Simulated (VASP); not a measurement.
Output of a VASP run:

File OSZICAR:
```
...
   1 F= -.22012463E+02 E0= -.22012507E+02  d E =-.220125E+02
       N       E                     dE             d eps       ncg     rms          rms(c)
DAV:   1    -0.220180033807E+02   -0.55403E-02   -0.68779E-01  2688   0.447E+00    0.441E-01
DAV:   2    -0.220205452753E+02   -0.25419E-02   -0.31310E-02  3320   0.127E+00    0.269E-01
DAV:   3    -0.220204289687E+02    0.11631E-03   -0.15049E-03  4008   0.328E-01    0.157E-01
DAV:   4    -0.220203880631E+02    0.40906E-04   -0.76104E-04  3704   0.189E-01    0.133E-01
DAV:   5    -0.220203484544E+02    0.39609E-04   -0.33480E-04  3360   0.147E-01    0.176E-02
DAV:   6    -0.220203456470E+02    0.28073E-05   -0.55784E-05  2976   0.521E-02    0.158E-02
DAV:   7    -0.220203455370E+02    0.11007E-06   -0.71529E-06  2984   0.212E-02    0.554E-03
DAV:   8    -0.220203454817E+02    0.55261E-07   -0.35745E-07  3288   0.565E-03
   2 F= -.22020345E+02 E0= -.22020401E+02  d E =-.788242E-02
       N       E                     dE             d eps       ncg     rms          rms(c)
DAV:   1    -0.220205846003E+02   -0.23906E-03   -0.63268E-02  2688   0.135E+00    0.141E-01
DAV:   2    -0.220208206475E+02   -0.23605E-03   -0.29050E-03  3320   0.386E-01    0.830E-02
DAV:   3    -0.220208092211E+02    0.11426E-04   -0.14812E-04  4040   0.102E-01    0.481E-02
DAV:   4    -0.220208051455E+02    0.40756E-05   -0.69897E-05  3752   0.576E-02    0.417E-02
DAV:   5    -0.220208014483E+02    0.36972E-05   -0.30828E-05  3328   0.442E-02    0.584E-03
DAV:   6    -0.220208012113E+02    0.23705E-06   -0.53646E-06  2928   0.161E-02    0.493E-03
DAV:   7    -0.220208011935E+02    0.17772E-07   -0.69063E-07  2912   0.655E-03
   3 F= -.22020801E+02 E0= -.22020864E+02  d E =-.833813E-02
       N       E                     dE             d eps       ncg     rms          rms(c)
DAV:   1    -0.220244035060E+02   -0.36023E-02   -0.15849E-01  2688   0.455E+00    0.379E-01
DAV:   2    -0.220234911824E+02    0.91232E-03   -0.32649E-02  3064   0.141E+00    0.328E-01
DAV:   3    -0.220221876641E+02    0.13035E-02   -0.11974E-02  3632   0.868E-01    0.126E-01
DAV:   4    -0.220218296896E+02    0.35797E-03   -0.14657E-03  3352   0.282E-01    0.458E-02
DAV:   5    -0.220218182566E+02    0.11433E-04   -0.10084E-04  2952   0.852E-02    0.181E-02
DAV:   6    -0.220218171674E+02    0.10892E-05   -0.10522E-05  3640   0.287E-02    0.606E-03
DAV:   7    -0.220218166598E+02    0.50756E-06   -0.22991E-06  3056   0.131E-02    0.197E-03
DAV:   8    -0.220218166434E+02    0.16407E-07   -0.17374E-07  2024   0.368E-03
   4 F= -.22021817E+02 E0= -.22021871E+02  d E =-.101545E-02
       N       E                     dE             d eps       ncg     rms          rms(c)
DAV:   1    -0.220239670456E+02   -0.21504E-02   -0.11508E-01  2688   0.388E+00    0.322E-01
DAV:   2    -0.220233224039E+02    0.64464E-03   -0.23847E-02  3080   0.120E+00    0.281E-01
DAV:   3    -0.220223668545E+02    0.95555E-03   -0.87161E-03  3640   0.740E-01    0.107E-01
DAV:   4    -0.220221088681E+02    0.25799E-03   -0.10546E-03  3368   0.241E-01    0.390E-02
DAV:   5    -0.220221006440E+02    0.82241E-05   -0.73003E-05  2944   0.728E-02    0.152E-02
DAV:   6    -0.220220998668E+02    0.77714E-06   -0.75835E-06  3592   0.245E-02    0.510E-03
DAV:   7    -0.220220995011E+02    0.36571E-06   -0.16679E-06  3072   0.112E-02    0.165E-03
DAV:   8    -0.220220994897E+02    0.11381E-07   -0.12454E-07  1776   0.314E-03
   5 F= -.22022099E+02 E0= -.22022158E+02  d E =-.129830E-02
```

OUTCAR:
```
------------------------ aborting loop because EDIFF is reached ----------------------------------------
  FORCE on cell =-STRESS in cart. coord.  units (eV):
  Direction    XX          YY          ZZ          XY          YZ          ZX
  --------------------------------------------------------------------------------------
  Total        0.5724779      0.5724780      0.5693012      0.0000000      0.0000000     -0.0000000
  in kB       18.3241064     18.3241113     18.2224246      0.0000000      0.0000000     -0.0000000
  external PRESSURE =      18.2902141 kB  Pullay stress =       0.0000000 kB
  volume of cell :       50.05
      direct lattice vectors                 reciprocal lattice vectors
     1.643720113 -2.847007124  0.000000000     0.304188040 -0.175623024  0.000000000
     1.643720113  2.847007124 -0.000000000     0.304188040  0.175623024 -0.000000000
     0.000000000  0.000000000  5.348106690     0.000000000  0.000000000  0.186982059
  FREE ENERGIE OF THE ION-ELECTRON SYSTEM (eV)
  ---------------------------------------------------
  free  energy   TOTEN  =       -22.0220994897 eV

  energy  without entropy=      -22.0222751902  energy(sigma->0) =      -22.02215806

 reached required accuracy - stopping structural energy minimisation
```
(Selected blocks of OUTCAR.)

File POSCAR:
```
TiS2
1
    1.6387452425    -2.8383903575     0.0000000000
    1.6387452425     2.8383903575     0.0000000000
    0.0000000000     0.0000000000     5.3806274026
Ti S
1 2
Direct
  0.0000000000   0.0000000000   0.0000000000
  0.3333330000   0.6666670000   0.2620471397
  0.6666670000   0.3333330000   0.7379528603
```

Task: Write an INCAR and KPOINTS that could have produced this output.

Result: Several could match; the one computed here: the input of the run itself, LDA (Ceperley-Alder, Perdew-Zunger), plane waves, VASP's LDA PAW potentials (set 64).

INCAR:
```
PREC = Accurate
ENCUT = 520
SIGMA = 0.1
LCHARG = .FALSE.
ALGO = Normal   ! blocked Davidson
EDIFFG = -0.01
LMAXMIX = 4   ! l cut-off of mixed one-centre charges
NELM = 100
ISMEAR = 1
LREAL = .FALSE.
ISIF = 4   ! ions and shape, fixed volume
NSW = 30
LWAVE = .FALSE.
IBRION = 2   ! conjugate gradients
SYSTEM = TiS2
EDIFF = 1E-7   ! SCF stop (eV)
LASPH = .TRUE.   ! aspherical one-centre terms
```

**KPOINTS**
```
Automatic mesh
0
Gamma
11 11 6
0 0 0
```

POTCAR, in this order: Ti_sv S (LDA.64 set). Program: vasp_std.

The compound is TiS2 in the 1T layered structure. This cell is one point of a volume scan, at 0.97 of the reference volume. Symmetry was kept, so distortions that lower it aren't found.
